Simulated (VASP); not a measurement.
Calculation: PBE GGA, VASP's PBE PAW potentials (set 64) (plane waves; VASP 6.6.1).

A VASP calculation is set up with these files.

INCAR:
```
ALGO = Normal
EDIFF = 1E-6
EDIFFG = -0.02
ENCUT = 620
GGA = PE
IBRION = 2
ISIF = 3
ISMEAR = 0
LASPH = .TRUE.
LCHARG = .FALSE.
LMAXMIX = 4
LREAL = .FALSE.
LWAVE = .FALSE.
NELM = 100
NSW = 40
PREC = Accurate
PSTRESS = 300
SIGMA = 0.05
SYSTEM = Ag2O
```

### POSCAR
```
Ag2O
1.0
  4.4500837474   0.0000000000   0.0000000000
  0.0000000000   4.4500837474   0.0000000000
  0.0000000000   0.0000000000   4.4500837474
Ag O
4 2
Cart
  3.3375628105   1.1125209368   3.3375628105
  1.1125209368   3.3375628105   3.3375628105
  3.3375628105   3.3375628105   1.1125209368
  1.1125209368   1.1125209368   1.1125209368
  4.4500837474   0.0000000000   4.4500837474
  2.2250418737   2.2250418737   2.2250418737
```

**KPOINTS**
```
Automatic mesh
0
Gamma
5 5 5
0 0 0
```

POTCAR, in this order: Ag O (PBE.64 set). Program: vasp_std.

The resulting files:

OSZICAR:
```
       N       E                     dE             d eps       ncg     rms          rms(c)
DAV:   1     0.453529976514E+03    0.45353E+03   -0.32991E+04   660   0.194E+03
DAV:   2     0.217647383705E+01   -0.45135E+03   -0.43795E+03   716   0.415E+02
DAV:   3    -0.237737414475E+02   -0.25950E+02   -0.25712E+02   744   0.988E+01
DAV:   4    -0.240945301822E+02   -0.32079E+00   -0.32046E+00   699   0.114E+01
DAV:   5    -0.240968198310E+02   -0.22896E-02   -0.22894E-02   799   0.962E-01    0.328E+01
DAV:   6    -0.198429176360E+02    0.42539E+01   -0.23073E+01   797   0.388E+01    0.179E+01
DAV:   7    -0.197614555092E+02    0.81462E-01   -0.19799E+00   662   0.119E+01    0.124E+01
DAV:   8    -0.198296818620E+02   -0.68226E-01   -0.10185E+00   726   0.553E+00    0.373E+00
DAV:   9    -0.197349655979E+02    0.94716E-01   -0.26621E-01   818   0.361E+00    0.107E+00
DAV:  10    -0.197333514589E+02    0.16141E-02   -0.59104E-02   698   0.138E+00    0.265E-01
DAV:  11    -0.197332788040E+02    0.72655E-04   -0.76840E-04   692   0.195E-01    0.895E-02
DAV:  12    -0.197332713717E+02    0.74324E-05   -0.17307E-04   741   0.813E-02    0.711E-02
DAV:  13    -0.197332763174E+02   -0.49458E-05   -0.10301E-05   688   0.240E-02    0.406E-03
DAV:  14    -0.197332765964E+02   -0.27903E-06   -0.21096E-06   538   0.120E-02
   1 F= -.32320881E+01 E0= -.32320881E+01  d E =-.323209E+01
```

OUTCAR:
```
------------------------ aborting loop because EDIFF is reached ----------------------------------------
  FORCE on cell =-STRESS in cart. coord.  units (eV):
  Direction    XX          YY          ZZ          XY          YZ          ZX
  --------------------------------------------------------------------------------------
  Total       16.4988620     16.4988620     16.4988620      0.0000000      0.0000000      0.0000000
  in kB      299.9577029    299.9577029    299.9577029      0.0000000      0.0000000      0.0000000
  external PRESSURE =      -0.0422971 kB  Pullay stress =     300.0000000 kB
  volume of cell :       88.13
      direct lattice vectors                 reciprocal lattice vectors
     4.450083747  0.000000000  0.000000000     0.224714872  0.000000000  0.000000000
     0.000000000  4.450083747  0.000000000     0.000000000  0.224714872  0.000000000
     0.000000000  0.000000000  4.450083747     0.000000000  0.000000000  0.224714872
  FREE ENERGIE OF THE ION-ELECTRON SYSTEM (eV)
  ---------------------------------------------------
  free  energy   TOTEN  =       -19.7332765964 eV

  energy  without entropy=      -19.7332765963  energy(sigma->0) =      -19.73327660
  enthalpy is  TOTEN    =        -3.2320881199 eV   P V=       16.5011884766

 reached required accuracy - stopping structural energy minimisation
```
(Selected blocks of OUTCAR.)

OUTCAR:
```
 val. band max:        7.1893267751   @ k =   0.0000   0.0000   0.0000

 cond. band min:       7.5880508513   @ k =   0.0000   0.0000   0.0000


 Fermi energy:         7.3922553966

 k-point     1 :       0.0000    0.0000    0.0000
  band No.  band energies     occupation
      1     -13.5478      2.00000
      2     -12.4114      2.00000
      3      -1.6272      2.00000
      4      -1.6272      2.00000
      5      -1.6272      2.00000
      6       1.0932      2.00000
      7       1.6367      2.00000
      8       1.6367      2.00000
      9       1.9172      2.00000
     10       1.9172      2.00000
     11       1.9172      2.00000
     12       2.1866      2.00000
     13       2.1866      2.00000
     14       2.1866      2.00000
     15       3.2028      2.00000
     16       3.2028      2.00000
     17       3.4391      2.00000
     18       3.4391      2.00000
     19       3.4391      2.00000
     20       3.7114      2.00000
     21       3.7114      2.00000
     22       3.7114      2.00000
     23       3.9836      2.00000
     24       3.9836      2.00000
     25       3.9836      2.00000
     26       7.1893      2.00000
     27       7.1893      2.00000
     28       7.1893      2.00000
     29       7.5881      0.00000
     30       8.4261      0.00000
     31       8.4261      0.00000
     32      15.3378      0.00000
     33      15.3378      0.00000

 k-point     2 :       0.2000    0.0000    0.0000
  band No.  band energies     occupation
      1     -13.4489      2.00000
      2     -12.5315      2.00000
      3      -1.4597      2.00000
      4      -1.4597      2.00000
      5      -1.3797      2.00000
      6       1.1331      2.00000
      7       1.1495      2.00000
      8       1.1495      2.00000
      9       1.3628      2.00000
     10       1.7745      2.00000
     11       1.9842      2.00000
     12       2.2627      2.00000
     13       2.5461      2.00000
     14       2.5461      2.00000
     15       3.2524      2.00000
...
```

The compound is Ag2O in the cuprite structure. It was relaxed first under an external pressure of 30 GPa.
